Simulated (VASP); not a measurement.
SnS (space group Cmcm): the measured cell of entry 9008295 of the Crystallography Open Database is

Space group Cmcm (No. 63); a = 4.148 Å, b = 11.480 Å, c = 4.177 Å, α = 90.00°, β = 90.00°, γ = 90.00°

| atom | site | symmetry | x | y | z |
|---|---|---|---|---|---|
| Sn | 4c | m2m | 0.0000 | 0.1200 | 0.2500 |
| S | 4c | m2m | 0.0000 | 0.3490 | 0.2500 |
(The calculation used a cell of 4 atoms; values per cell refer to that cell.)

Method: PBEsol GGA, VASP's PBE PAW potentials (set 64) (plane waves; VASP). Run with 400 eV cut-off, 7×7×6 Γ-centred mesh, tetrahedra with Blöchl corrections, potentials Sn_d S.

The calculation is for a static lattice at zero pressure; the measurement, at 905 K, holds thermal and zero-point expansion. The entry's conditions were not checked, so it may have been measured under pressure.

Problem. How far does the relaxed conventional cell lie from the measured one?

Solution. 
```json
[
 {"": "a (Å)", "measured": "4.148", "computed": "4.040", "difference": "-2.6 %"},
 {"": "b (Å)", "measured": "11.480", "computed": "11.300", "difference": "-1.6 %"},
 {"": "c (Å)", "measured": "4.177", "computed": "4.036", "difference": "-3.4 %"},
 {"": "V (Å³/atom)", "measured": "24.86", "computed": "23.03", "difference": "-7.4 %"}
]
```

The structure comes from a measured SnS entry (Cmcm) of the Crystallography Open Database, whose conditions weren't checked. It was relaxed first, which changed the volume by -7 %. Symmetry was kept, so distortions that lower it aren't found.
